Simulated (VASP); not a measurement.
VASP runs on Ba₄Sb₂O (space group I4/mmm) share one base input (PBEsol GGA, plane waves, VASP's PBE PAW potentials (set 64)) and change the settings named in each case.

### INCAR
```
ALGO = Normal
EDIFF = 1E-6
ENCUT = 400
GGA = PS
ISIF = 2
ISMEAR = 0
LASPH = .TRUE.
LCHARG = .FALSE.
LMAXMIX = 4
LREAL = .FALSE.
LWAVE = .FALSE.
NELM = 100
PREC = Accurate
SIGMA = 0.01
SYSTEM = Ba4Sb2O
```

KPOINTS:
```
Automatic mesh
0
Gamma
3 3 3
0 0 0
```

File POSCAR:
```
Ba4Sb2O
1
   -2.6566550000     2.6566550000     9.2012150000
    2.6566550000    -2.6566550000     9.2012150000
    2.6566550000     2.6566550000    -9.2012150000
Ba Sb O
4 2 1
Direct
  0.6706600000   0.6706600000   0.0000000000
  0.3293400000   0.3293400000   0.0000000000
  0.5000000000   0.0000000000   0.5000000000
  0.0000000000   0.5000000000   0.5000000000
  0.8625000000   0.8625000000   0.0000000000
  0.1375000000   0.1375000000   0.0000000000
  0.5000000000   0.5000000000   0.0000000000
```

POTCAR, in this order: Ba_sv Sb O (PBE.64 set). Program: vasp_std.

```csv
change,E(σ→0) (eV/atom),pressure (GPa)
base run,-4.7740,-1.80
"GGA removed, POTCAR Ba_sv Sb O (LDA.64 set)",-4.9958,-2.98
"GGA_COMPAT = .FALSE., LNONCOLLINEAR = .TRUE., LSORBIT = .TRUE., MAGMOM = 0.0 0.0 0.0 0.0 0.0 0.0 0.0 0.0 0.0 0.0 0.0 0.0 0.0 0.0 0.0 0.0 0.0 0.0 0.0 0.0 0.0, program vasp_ncl",-4.9052,-1.82
KPOINTS 2×2×2 Γ-centred mesh,-4.7102,-1.46
```
 Energies of different potentials or functionals have different zeros.  Unless said otherwise, spin-orbit coupling is left out, though it shifts the bands of the heavy elements here. At 400 eV the pressure can carry a Pulay error.

Left out are runs that ran out of time, are held back, or changed the cell or the kind of run, fixed moments of cells without a moment, rows past the twelfth, gaps on odd meshes, pressures of charged cells and columns that move by less than the noise.

The structure comes from a computed database's Ba4Sb2O entry; how it stands against other phases isn't given here. The cell was not relaxed at this level.
